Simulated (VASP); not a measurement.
Data:

```
CELL_PARAMETERS angstrom
      4.23476     0.00000     0.00000
     -2.11738     3.66741     0.00000
      0.00000     0.00000    25.19692
ATOMIC_POSITIONS crystal
  V  0.33333 0.66667 0.31131
  V  0.00000 0.00000 0.34562
  V  0.66667 0.33333 0.37993
  V  0.33333 0.66667 0.41423
  V  0.00000 0.00000 0.44854
  V  0.66667 0.33333 0.48285
  V  0.33333 0.66667 0.51715
  V  0.00000 0.00000 0.55146
  V  0.66667 0.33333 0.58577
  V  0.33333 0.66667 0.62007
  V  0.00000 0.00000 0.65438
  V  0.66667 0.33333 0.68869
```

Method: PBE GGA, VASP's PBE PAW potentials (set 64) (plane waves; VASP). Settings: PREC = Normal, EDIFF = 1E-5, 400 eV cut-off, 8×8×1 Γ-centred mesh, first-order Methfessel-Paxton smearing of 0.10 eV, potentials V_sv.

Task: The ions are relaxed. What does this cell relax into?

Result: 
```
CELL_PARAMETERS angstrom
      4.23476     0.00000     0.00000
     -2.11738     3.66741     0.00000
      0.00000     0.00000    25.19692
ATOMIC_POSITIONS crystal
  V  0.33333 0.66667 0.32451
  V  0.00000 0.00000 0.35066
  V  0.66667 0.33333 0.37789
  V  0.33333 0.66667 0.41586
  V  0.00000 0.00000 0.44911
  V  0.66667 0.33333 0.48299
  V  0.33333 0.66667 0.51701
  V  0.00000 0.00000 0.55089
  V  0.66667 0.33333 0.58414
  V  0.33333 0.66667 0.62211
  V  0.00000 0.00000 0.64934
  V  0.66667 0.33333 0.67549
```

Task: How much energy does the relaxation gain?

Result: The energy (σ→0) changes by -51.6 meV/atom, in 14 ionic steps.

The cell is a thin slab with vacuum, built from V (bcc): (111) face. The run is not spin-polarised, so no magnetic state was tried.
